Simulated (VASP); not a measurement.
Data:

```yaml
crystal:
  lattice:
    - [0.00000, 2.06004, 2.06004]
    - [2.06004, 0.00000, 2.06004]
    - [2.06004, 2.06004, 0.00000]
  atoms:
    - { symbol: V, position: [0.00000, 0.00000, 0.00000] }
    - { symbol: N, position: [0.46359, 0.46359, 0.53641] }
```

These are PBE GGA, VASP's PBE PAW potentials (set 64) (plane waves; VASP) values and carry that method's errors. Numerical set-up: 600 eV cut-off, 14×14×14 Γ-centred mesh, first-order Methfessel-Paxton smearing of 0.10 eV, potentials V_sv N.

Q: Give the force on each atom (eV/Å).

A: 
```tsv
atom	Fx	Fy	Fz
V1	0.000	0.000	-1.018
N2	0.000	0.000	1.018
```

Q: Give the stress tensor in GPa (positive for a compressed cell).

A: 
```
-0.15   0.00   0.00
 0.00  -0.15   0.00
 0.00   0.00  11.12
```
The pressure is its mean diagonal, 3.61 GPa.

The compound is VN in the rock salt structure, which distorts at low temperature. This cell was strained or had an atom moved on purpose. The run is not spin-polarised, so no magnetic state was tried.
